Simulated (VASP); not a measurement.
Computed with PW91 GGA, VASP's PBE PAW potentials (set 64) (plane waves; VASP).

Input for VASP

### INCAR
```
ALGO = Normal
EDIFF = 1E-7
ENCUT = 520
GGA = 91
ISIF = 2
ISMEAR = -5
LASPH = .TRUE.
LCHARG = .TRUE.
LMAXMIX = 4
LORBIT = 11
LREAL = .FALSE.
LWAVE = .FALSE.
NEDOS = 601
NELM = 100
PREC = Accurate
SYSTEM = TlCl
```

File POSCAR:
```
TlCl
1
    3.8794306991     0.0000000000     0.0000000000
    0.0000000000     3.8794306991     0.0000000000
    0.0000000000     0.0000000000     3.8794306991
Tl Cl
1 1
Direct
  0.0000000000   0.0000000000   0.0000000000
  0.5000000000   0.5000000000   0.5000000000
```

**KPOINTS**
```
Automatic
0
Gamma
 8 8 8
```

POTCAR, in this order: Tl_d Cl (PBE.64 set). Program: vasp_std.

Output of the run:

OSZICAR:
```
       N       E                     dE             d eps       ncg     rms          rms(c)
DAV:   1     0.994571592007E+02    0.99457E+02   -0.10214E+04  1004   0.127E+03
DAV:   2    -0.231427961678E+01   -0.10177E+03   -0.99302E+02  1238   0.251E+02
DAV:   3    -0.650396648073E+01   -0.41897E+01   -0.41827E+01  1064   0.469E+01
DAV:   4    -0.653605484170E+01   -0.32088E-01   -0.32087E-01  1202   0.494E+00
DAV:   5    -0.653651622660E+01   -0.46138E-03   -0.46138E-03  1136   0.570E-01    0.297E+00
DAV:   6    -0.610252013258E+01    0.43400E+00   -0.88376E-01  1136   0.587E+00    0.187E+00
DAV:   7    -0.607219272285E+01    0.30327E-01   -0.17435E-01  1016   0.230E+00    0.122E+00
DAV:   8    -0.607092040714E+01    0.12723E-02   -0.24596E-02  1082   0.119E+00    0.201E-01
DAV:   9    -0.607043772089E+01    0.48269E-03   -0.25848E-03  1206   0.288E-01    0.108E-01
DAV:  10    -0.607065455923E+01   -0.21684E-03   -0.50029E-04  1028   0.131E-01    0.323E-02
DAV:  11    -0.607065411783E+01    0.44140E-06   -0.16312E-05  1272   0.308E-02    0.936E-03
DAV:  12    -0.607065464502E+01   -0.52719E-06   -0.15780E-06  1028   0.101E-02    0.179E-03
DAV:  13    -0.607065464122E+01    0.38042E-08   -0.14559E-07   816   0.247E-03
   1 F= -.60706546E+01 E0= -.60706546E+01  d E =0.000000E+00
```

OUTCAR:
```
------------------------ aborting loop because EDIFF is reached ----------------------------------------
  FORCE on cell =-STRESS in cart. coord.  units (eV):
  Direction    XX          YY          ZZ          XY          YZ          ZX
  --------------------------------------------------------------------------------------
  Total        0.0140626      0.0140626      0.0140626     -0.0000000     -0.0000000     -0.0000000
  in kB        0.3858967      0.3858967      0.3858967     -0.0000000     -0.0000000     -0.0000000
  external PRESSURE =       0.3858967 kB  Pullay stress =       0.0000000 kB
  volume of cell :       58.39
      direct lattice vectors                 reciprocal lattice vectors
     3.879430699  0.000000000  0.000000000     0.257769781  0.000000000  0.000000000
     0.000000000  3.879430699  0.000000000     0.000000000  0.257769781  0.000000000
     0.000000000  0.000000000  3.879430699     0.000000000  0.000000000  0.257769781
  FREE ENERGIE OF THE ION-ELECTRON SYSTEM (eV)
  ---------------------------------------------------
  free  energy   TOTEN  =        -6.0706546412 eV

  energy  without entropy=       -6.0706546412  energy(sigma->0) =       -6.07065464

 total charge

# of ion       s       p       d       tot
------------------------------------------
    1        1.317   0.113   9.669  11.099
    2        1.604   3.494   0.000   5.098
--------------------------------------------------
tot          2.921   3.606   9.669  16.197
```
(Selected blocks of OUTCAR.)

OUTCAR:
```
 val. band max:        2.2861312594   @ k =   0.5000   0.0000   0.0000

 cond. band min:       4.4280670655   @ k =   0.5000   0.0000   0.0000


 Fermi energy:         2.2879676127

 k-point     1 :       0.0000    0.0000    0.0000
  band No.  band energies     occupation
      1     -11.2635      2.00000
      2      -7.5730      2.00000
      3      -7.5730      2.00000
      4      -7.3493      2.00000
      5      -7.3493      2.00000
      6      -7.3493      2.00000
      7      -2.1908      2.00000
      8       0.9077      2.00000
      9       0.9077      2.00000
     10       0.9077      2.00000
     11       9.9452      0.00000
     12       9.9452      0.00000
     13       9.9452      0.00000
     14      10.2044      0.00000

 k-point     2 :       0.1250    0.0000    0.0000
  band No.  band energies     occupation
      1     -11.2321      2.00000
      2      -7.5711      2.00000
      3      -7.5492      2.00000
      4      -7.3600      2.00000
      5      -7.3600      2.00000
      6      -7.3483      2.00000
      7      -2.3103      2.00000
      8       0.9629      2.00000
      9       0.9629      2.00000
     10       1.0173      2.00000
     11       8.4679      0.00000
     12       9.7816      0.00000
     13       9.7816      0.00000
     14      10.3017      0.00000

 k-point     3 :       0.2500    0.0000    0.0000
  band No.  band energies     occupation
      1     -11.1541      2.00000
      2      -7.5667      2.00000
      3      -7.4929      2.00000
      4      -7.3855      2.00000
      5      -7.3855      2.00000
      6      -7.3459      2.00000
      7      -2.5885      2.00000
      8       1.1010      2.00000
      9       1.1010      2.00000
     10       1.3562      2.00000
     11       6.6917      0.00000
     12       9.3821      0.00000
     13       9.3821      0.00000
     14      10.5797      0.00000

 k-point     4 :       0.3750    0.0000    0.0000
  band No.  band energies     occupation
...
```

Unless said otherwise, spin-orbit coupling is left out, though it shifts the bands of the heavy elements here.

The compound is TlCl in the CsCl type structure. It was relaxed first.
